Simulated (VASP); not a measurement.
Output of a VASP run:

**OSZICAR**
```
       N       E                     dE             d eps       ncg     rms          rms(c)
DAV:   1     0.536971191369E+03    0.53697E+03   -0.31453E+04  1620   0.129E+03
DAV:   2    -0.618192566147E+01   -0.54315E+03   -0.52366E+03  1814   0.361E+02
DAV:   3    -0.500184104391E+02   -0.43836E+02   -0.43656E+02  1883   0.112E+02
DAV:   4    -0.515948289638E+02   -0.15764E+01   -0.15739E+01  2253   0.166E+01
DAV:   5    -0.516221098764E+02   -0.27281E-01   -0.27277E-01  1976   0.214E+00    0.259E+01
DAV:   6    -0.454946498144E+02    0.61275E+01   -0.34418E+01  1766   0.460E+01    0.200E+01
DAV:   7    -0.451620457163E+02    0.33260E+00   -0.49925E+00  1629   0.241E+01    0.137E+01
DAV:   8    -0.450675523260E+02    0.94493E-01   -0.35717E-01  1759   0.359E+00    0.722E+00
DAV:   9    -0.450073236132E+02    0.60229E-01   -0.18962E-01  1934   0.442E+00    0.148E+00
DAV:  10    -0.449967752737E+02    0.10548E-01   -0.56093E-02  1719   0.256E+00    0.371E-01
DAV:  11    -0.449985646853E+02   -0.17894E-02   -0.12116E-02  1630   0.641E-01    0.254E-01
DAV:  12    -0.449991587995E+02   -0.59411E-03   -0.10737E-03  1692   0.231E-01    0.158E-01
DAV:  13    -0.449994685694E+02   -0.30977E-03   -0.36657E-04  1747   0.137E-01    0.121E-01
DAV:  14    -0.449997249683E+02   -0.25640E-03   -0.82718E-05  1657   0.669E-02    0.705E-02
DAV:  15    -0.450000536340E+02   -0.32867E-03   -0.14713E-04  1499   0.762E-02    0.399E-02
DAV:  16    -0.450001149275E+02   -0.61294E-04   -0.41175E-05  1732   0.367E-02    0.197E-02
DAV:  17    -0.450001201810E+02   -0.52535E-05   -0.13233E-05  1610   0.239E-02    0.900E-03
DAV:  18    -0.450001218154E+02   -0.16344E-05   -0.14795E-06  1123   0.793E-03    0.571E-03
DAV:  19    -0.450001217578E+02    0.57616E-07   -0.90256E-07  1194   0.693E-03
   1 F= -.45000122E+02 E0= -.44989840E+02  d E =-.205636E-01  mag=     4.0000
```

### OUTCAR
```
------------------------ aborting loop because EDIFF is reached ----------------------------------------
  FORCE on cell =-STRESS in cart. coord.  units (eV):
  Direction    XX          YY          ZZ          XY          YZ          ZX
  --------------------------------------------------------------------------------------
  Total       -8.3900819     -8.3900819     -9.2662304      0.0000000      0.0000000      0.0000000
  in kB      -90.1156457    -90.1156457    -99.5261248      0.0000000      0.0000000      0.0000000
  external PRESSURE =     -93.2524720 kB  Pullay stress =       0.0000000 kB
  volume of cell :      149.17
      direct lattice vectors                 reciprocal lattice vectors
     5.985460000  0.000000000  0.000000000     0.167071537  0.000000000  0.000000000
     0.000000000  5.985460000  0.000000000     0.000000000  0.167071537  0.000000000
     0.000000000  0.000000000  4.163720000     0.000000000  0.000000000  0.240169848
 POSITION                                       TOTAL-FORCE (eV/Angst)
 -----------------------------------------------------------------------------------
      0.00000      2.99273      2.08186         0.000000      0.000000     -0.000000
      2.99273      0.00000      2.08186         0.000000      0.000000     -0.000000
      0.00000      0.00000      0.00000         0.000000      0.000000     -0.000000
      0.00000      0.00000      2.08186         0.000000      0.000000     -0.000000
      4.66555      4.66555      0.00000         0.246990      0.246990     -0.000000
      1.31991      1.31991      0.00000        -0.246990     -0.246990      0.000000
      1.31991      4.66555      0.00000        -0.246990      0.246990     -0.000000
      4.66555      1.31991      0.00000         0.246990     -0.246990      0.000000
 -----------------------------------------------------------------------------------
    total drift:                               -0.000000     -0.000000     -0.000000
  FREE ENERGIE OF THE ION-ELECTRON SYSTEM (eV)
  ---------------------------------------------------
  free  energy   TOTEN  =       -45.0001217578 eV

  energy  without entropy=      -44.9795581406  energy(sigma->0) =      -44.98983995

 total charge

# of ion       s       p       d       tot
------------------------------------------
    1        1.934   5.346   0.019   7.299
    2        1.934   5.346   0.019   7.299
    3        0.285   6.338   4.880  11.503
    4        1.761   4.354   0.000   6.114
    5        1.762   4.341   0.000   6.103
    6        1.762   4.341   0.000   6.103
    7        1.762   4.341   0.000   6.103
    8        1.762   4.341   0.000   6.103
--------------------------------------------------
tot         12.962  38.748   4.918  56.628

 magnetization (x)

# of ion       s       p       d       tot
------------------------------------------
    1        0.000   0.000   0.000   0.001
    2        0.000   0.000   0.000   0.001
    3        0.024   0.021   3.557   3.602
    4        0.009   0.087   0.000   0.097
    5        0.001   0.036   0.000   0.037
    6        0.001   0.036   0.000   0.037
    7        0.001   0.036   0.000   0.037
    8        0.001   0.036   0.000   0.037
--------------------------------------------------
tot          0.037   0.252   3.557   3.847
```
(Selected blocks of OUTCAR.)

POSCAR:
```
Rb2MnF5
1
    5.9854600000     0.0000000000     0.0000000000
    0.0000000000     5.9854600000     0.0000000000
    0.0000000000     0.0000000000     4.1637200000
Rb Mn F
2 1 5
Direct
  0.0000000000   0.5000000000   0.5000000000
  0.5000000000   0.0000000000   0.5000000000
  0.0000000000   0.0000000000   0.0000000000
  0.0000000000   0.0000000000   0.5000000000
  0.7794800000   0.7794800000   0.0000000000
  0.2205200000   0.2205200000   0.0000000000
  0.2205200000   0.7794800000   0.0000000000
  0.7794800000   0.2205200000   0.0000000000
```

Problem. Reconstruct the remaining input files.

Solution. One answer among several that fit: the input of the run itself, LDA (Ceperley-Alder, Perdew-Zunger), plane waves, VASP's LDA PAW potentials (set 64).

File KPOINTS:
```
Automatic
0
G
3 3 4
0 0 0
```

### INCAR
```
! general
SYSTEM   =  Rb2MnF5
PREC     =  Accurate
ENCUT    =  400
LREAL    =  .FALSE.
LASPH    =  .TRUE.

! electronic loop
EDIFF    =  1E-6
NELM     =  100
ALGO     =  Normal
LMAXMIX  =  4

! smearing
ISMEAR   =  -1
SIGMA    =  0.05

! spin
ISPIN    =  2

! ions
ISIF     =  2

! output
LWAVE    =  .FALSE.
LCHARG   =  .FALSE.
LORBIT   =  11
```

POTCAR, in this order: Rb_sv Mn_pv F (LDA.64 set). Program: vasp_std. The INCAR's line for the spin-polarised start is left out here.

At this cut-off the stress carries a Pulay error, which pulls relaxed volumes low. The run has a spin-polarised start. Other spin orders were not tried in this run.

The structure comes from a computed database's Rb2MnF5 entry (P4/mmm); how it stands against other phases isn't given here. The cell was not relaxed at this level. The run is one of a series of settings (GGA removed, POTCAR Rb_sv Mn_pv F (LDA.64 set) against the base run), some of them coarse on purpose.
